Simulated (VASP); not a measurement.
Computed with LDA (Ceperley-Alder, Perdew-Zunger), VASP's LDA PAW potentials (set 64) (plane waves; VASP).

VASP ran on this input.

### POSCAR
```
Te2W
1.0
  3.4814863518  -0.0000000401   0.0000000000
 -1.7407427467   3.0150554583   0.0000000000
  0.0000000000   0.0000000000  14.0640164978
W Te
2 4
Cart
 -0.0000014546   2.0100379639   3.5160041245
  1.7407450597   1.0050174543  10.5480123734
 -0.0000014546   2.0100379639   8.7408275467
  1.7407450597   1.0050174543   1.7088192978
  1.7407450597   1.0050174543   5.3231889511
 -0.0000014546   2.0100379639  12.3551972000
```

### INCAR
```
! general
SYSTEM =Te2W
PREC   =Accurate
ENCUT  =400
LREAL  =.FALSE.   ! projection in real space or not
LASPH  =.TRUE.   ! aspherical one-centre terms

! electronic loop
EDIFF  =1E-6
NELM   =100   ! most electronic steps
ALGO   =Normal   ! blocked Davidson
LMAXMIX=6   ! l cut-off of mixed one-centre charges

! smearing
ISMEAR =0
SIGMA  =0.05   ! width (eV)

! ions
IBRION =2   ! conjugate gradients
NSW    =60
ISIF   =3
EDIFFG =-0.02   ! ionic stop

! output
LWAVE  =.FALSE.
LCHARG =.FALSE.
```

### KPOINTS
```
Automatic mesh
0
Gamma
7 7 2
0 0 0
```

POTCAR, in this order: W_sv Te (LDA.64 set). Program: vasp_std.

The resulting files:

**OSZICAR**
```
...
DAV:  11    -0.440574763866E+02    0.35983E-03   -0.37138E-03  1232   0.299E-01    0.129E-01
DAV:  12    -0.440574499683E+02    0.26418E-04   -0.29951E-04  1365   0.752E-02    0.443E-02
DAV:  13    -0.440574503945E+02   -0.42611E-06   -0.34655E-05  1206   0.325E-02    0.181E-02
DAV:  14    -0.440574503516E+02    0.42874E-07   -0.90034E-06  1117   0.179E-02
   1 F= -.44057450E+02 E0= -.44057450E+02  d E =-.440575E+02
       N       E                     dE             d eps       ncg     rms          rms(c)
DAV:   1    -0.441012625494E+02   -0.43812E-01   -0.99627E-01  1062   0.819E+00    0.207E+00
DAV:   2    -0.440669493595E+02    0.34313E-01   -0.30635E-01  1115   0.317E+00    0.941E-01
DAV:   3    -0.440584595500E+02    0.84898E-02   -0.49966E-02  1130   0.831E-01    0.393E-01
DAV:   4    -0.440571406458E+02    0.13189E-02   -0.44996E-03  1055   0.364E-01    0.175E-01
DAV:   5    -0.440567558514E+02    0.38479E-03   -0.14679E-03  1227   0.216E-01    0.185E-01
DAV:   6    -0.440565946267E+02    0.16122E-03   -0.79676E-04  1253   0.134E-01    0.210E-02
DAV:   7    -0.440565913930E+02    0.32337E-05   -0.44628E-05  1270   0.324E-02    0.298E-02
DAV:   8    -0.440565912584E+02    0.13463E-06   -0.62027E-06  1015   0.133E-02
   2 F= -.44056591E+02 E0= -.44056591E+02  d E =0.859093E-03
       N       E                     dE             d eps       ncg     rms          rms(c)
DAV:   1    -0.440736960816E+02   -0.17105E-01   -0.34134E-01  1062   0.481E+00    0.120E+00
DAV:   2    -0.440621213517E+02    0.11575E-01   -0.11126E-01  1122   0.189E+00    0.552E-01
DAV:   3    -0.440590054876E+02    0.31159E-02   -0.18904E-02  1122   0.506E-01    0.238E-01
DAV:   4    -0.440585662635E+02    0.43922E-03   -0.15678E-03  1020   0.211E-01    0.995E-02
DAV:   5    -0.440584207214E+02    0.14554E-03   -0.54036E-04  1199   0.130E-01    0.107E-01
DAV:   6    -0.440583647452E+02    0.55976E-04   -0.26480E-04  1229   0.787E-02    0.139E-02
DAV:   7    -0.440583643693E+02    0.37598E-06   -0.98958E-06  1058   0.158E-02
   3 F= -.44058364E+02 E0= -.44058364E+02  d E =-.914018E-03
       N       E                     dE             d eps       ncg     rms          rms(c)
DAV:   1    -0.440625266372E+02   -0.41619E-02   -0.11675E-01  1006   0.221E+00    0.435E-01
DAV:   2    -0.440603482066E+02    0.21784E-02   -0.21987E-02  1126   0.837E-01    0.277E-01
DAV:   3    -0.440598904389E+02    0.45777E-03   -0.18119E-03  1122   0.180E-01    0.792E-02
DAV:   4    -0.440597733188E+02    0.11712E-03   -0.40379E-04  1248   0.850E-02    0.626E-02
DAV:   5    -0.440597495402E+02    0.23779E-04   -0.97210E-05  1183   0.551E-02    0.688E-02
DAV:   6    -0.440597434137E+02    0.61265E-05   -0.58409E-05  1231   0.314E-02    0.715E-03
DAV:   7    -0.440597424745E+02    0.93921E-06   -0.95610E-06  1099   0.156E-02
   4 F= -.44059742E+02 E0= -.44059742E+02  d E =-.137811E-02
       N       E                     dE             d eps       ncg     rms          rms(c)
DAV:   1    -0.440879821638E+02   -0.28239E-01   -0.10564E+00  1013   0.664E+00    0.128E+00
DAV:   2    -0.440682132613E+02    0.19769E-01   -0.19945E-01  1118   0.251E+00    0.842E-01
DAV:   3    -0.440640825266E+02    0.41307E-02   -0.16405E-02  1114   0.544E-01    0.241E-01
DAV:   4    -0.440630347360E+02    0.10478E-02   -0.37371E-03  1242   0.257E-01    0.190E-01
DAV:   5    -0.440628142099E+02    0.22053E-03   -0.90944E-04  1190   0.169E-01    0.209E-01
DAV:   6    -0.440627612170E+02    0.52993E-04   -0.56136E-04  1188   0.971E-02    0.217E-02
DAV:   7    -0.440627506840E+02    0.10533E-04   -0.96999E-05  1228   0.493E-02    0.308E-02
DAV:   8    -0.440627506885E+02   -0.44929E-08   -0.44746E-06   995   0.109E-02
   5 F= -.44062751E+02 E0= -.44062751E+02  d E =-.438632E-02
       N       E                     dE             d eps       ncg     rms          rms(c)
DAV:   1    -0.441645177249E+02   -0.10177E+00   -0.42549E+00  1013   0.133E+01    0.252E+00
DAV:   2    -0.440851180835E+02    0.79400E-01   -0.79201E-01  1118   0.502E+00    0.169E+00
DAV:   3    -0.440686900390E+02    0.16428E-01   -0.64324E-02  1107   0.108E+00    0.477E-01
DAV:   4    -0.440644676220E+02    0.42224E-02   -0.15127E-02  1242   0.520E-01    0.371E-01
DAV:   5    -0.440635982054E+02    0.86942E-03   -0.35636E-03  1190   0.335E-01    0.407E-01
DAV:   6    -0.440633894709E+02    0.20873E-03   -0.22349E-03  1182   0.195E-01    0.414E-02
DAV:   7    -0.440633433462E+02    0.46125E-04   -0.40440E-04  1227   0.999E-02    0.612E-02
DAV:   8    -0.440633435861E+02   -0.23990E-06   -0.18689E-05  1004   0.223E-02    0.149E-02
DAV:   9    -0.440633435895E+02   -0.34524E-08   -0.27172E-06   911   0.736E-03
   6 F= -.44063344E+02 E0= -.44063344E+02  d E =-.497922E-02
       N       E                     dE             d eps       ncg     rms          rms(c)
DAV:   1    -0.440852395525E+02   -0.21896E-01   -0.88334E-01   999   0.614E+00    0.120E+00
DAV:   2    -0.440689000961E+02    0.16339E-01   -0.17359E-01  1119   0.234E+00    0.798E-01
DAV:   3    -0.440651931320E+02    0.37070E-02   -0.15080E-02  1121   0.519E-01    0.226E-01
DAV:   4    -0.440643040379E+02    0.88909E-03   -0.32235E-03  1235   0.235E-01    0.180E-01
DAV:   5    -0.440641009229E+02    0.20312E-03   -0.84803E-04  1183   0.162E-01    0.202E-01
DAV:   6    -0.440640522322E+02    0.48691E-04   -0.48618E-04  1181   0.900E-02    0.238E-02
DAV:   7    -0.440640442972E+02    0.79350E-05   -0.78123E-05  1228   0.448E-02    0.292E-02
DAV:   8    -0.440640442464E+02    0.50826E-07   -0.35789E-06   949   0.992E-03
   7 F= -.44064044E+02 E0= -.44064044E+02  d E =-.567988E-02
       N       E                     dE             d eps       ncg     rms          rms(c)
DAV:   1    -0.440642623701E+02   -0.21807E-03   -0.86334E-03  1006   0.604E-01    0.119E-01
DAV:   2    -0.440640986608E+02    0.16371E-03   -0.16907E-03  1110   0.231E-01    0.778E-02
DAV:   3    -0.440640635779E+02    0.35083E-04   -0.14157E-04  1120   0.507E-02    0.226E-02
DAV:   4    -0.440640549796E+02    0.85983E-05   -0.31170E-05  1132   0.230E-02    0.173E-02
DAV:   5    -0.440640529472E+02    0.20325E-05   -0.86167E-06  1088   0.170E-02    0.194E-02
DAV:   6    -0.440640525128E+02    0.43437E-06   -0.49935E-06   913   0.990E-03
   8 F= -.44064053E+02 E0= -.44064053E+02  d E =-.568814E-02
       N       E                     dE             d eps       ncg     rms          rms(c)
DAV:   1    -0.440696326730E+02   -0.55797E-02   -0.22196E-01  1000   0.322E+00    0.590E-01
DAV:   2    -0.440654143009E+02    0.42184E-02   -0.17524E-02  1150   0.657E-01    0.322E-01
DAV:   3    -0.440645681621E+02    0.84614E-03   -0.13420E-03  1159   0.206E-01    0.128E-01
DAV:   4    -0.440641215982E+02    0.44656E-03   -0.11434E-03  1164   0.172E-01    0.957E-02
DAV:   5    -0.440641223202E+02   -0.72191E-06   -0.13072E-04  1161   0.605E-02    0.356E-02
DAV:   6    -0.440641136589E+02    0.86612E-05   -0.35773E-05  1267   0.286E-02    0.620E-03
DAV:   7    -0.440641133295E+02    0.32944E-06   -0.43280E-06  1003   0.967E-03
   9 F= -.44064113E+02 E0= -.44064113E+02  d E =-.608167E-04
       N       E                     dE             d eps       ncg     rms          rms(c)
DAV:   1    -0.440654403084E+02   -0.13266E-02   -0.47047E-02  1000   0.148E+00    0.278E-01
DAV:   2    -0.440645408589E+02    0.89945E-03   -0.37679E-03  1150   0.304E-01    0.149E-01
DAV:   3    -0.440643601629E+02    0.18070E-03   -0.28934E-04  1167   0.955E-02    0.588E-02
DAV:   4    -0.440642652625E+02    0.94900E-04   -0.24354E-04  1164   0.791E-02    0.444E-02
DAV:   5    -0.440642655116E+02   -0.24902E-06   -0.28134E-05  1176   0.281E-02    0.164E-02
DAV:   6    -0.440642636102E+02    0.19014E-05   -0.82247E-06  1046   0.137E-02    0.286E-03
DAV:   7    -0.440642635590E+02    0.51219E-07   -0.98534E-07   559   0.537E-03
  10 F= -.44064264E+02 E0= -.44064264E+02  d E =-.211046E-03
```

OUTCAR:
```
------------------------ aborting loop because EDIFF is reached ----------------------------------------
  FORCE on cell =-STRESS in cart. coord.  units (eV):
  Direction    XX          YY          ZZ          XY          YZ          ZX
  --------------------------------------------------------------------------------------
  Total        0.0326645      0.0326645      0.0344028      0.0000000      0.0000000      0.0000000
  in kB        0.3614428      0.3614428      0.3806777      0.0000000      0.0000000      0.0000000
  external PRESSURE =       0.3678544 kB  Pullay stress =       0.0000000 kB
  volume of cell :      144.79
      direct lattice vectors                 reciprocal lattice vectors
     3.477660584 -0.000000041 -0.000000000     0.287549628  0.166016823  0.000000000
    -1.738829864  3.011742247  0.000000000     0.000000004  0.332033728  0.000000000
    -0.000000000 -0.000000000 13.824250840     0.000000000 -0.000000000  0.072336650
  FREE ENERGIE OF THE ION-ELECTRON SYSTEM (eV)
  ---------------------------------------------------
  free  energy   TOTEN  =       -44.0642635590 eV

  energy  without entropy=      -44.0642635590  energy(sigma->0) =      -44.06426356

 reached required accuracy - stopping structural energy minimisation
```
(Selected blocks of OUTCAR.)

### CONTCAR
```
Te2W
   1.00000000000000
     3.4776605835887211   -0.0000000405638650   -0.0000000000000000
    -1.7388298635058845    3.0117422466889838    0.0000000000000000
    -0.0000000000000000   -0.0000000000000000   13.8242508403925708
  W               Te
     2     4
Direct
     0.3333330000000032    0.6666669999999968    0.2500000000000000
     0.6666669999999968    0.3333330000000032    0.7500000000000000
     0.3333330000000032    0.6666669999999968    0.6192670139073799
     0.6666669999999968    0.3333330000000032    0.1192670139073799
     0.6666669999999968    0.3333330000000032    0.3807329860926201
     0.3333330000000032    0.6666669999999968    0.8807329860926201
```

The structure was generated: Te2W was put into the 2H-MoS2 type (P6_3/mmc), which need not be its known phase. This run relaxes it. Symmetry was kept, so distortions that lower it aren't found. The start is the result of an earlier pass.
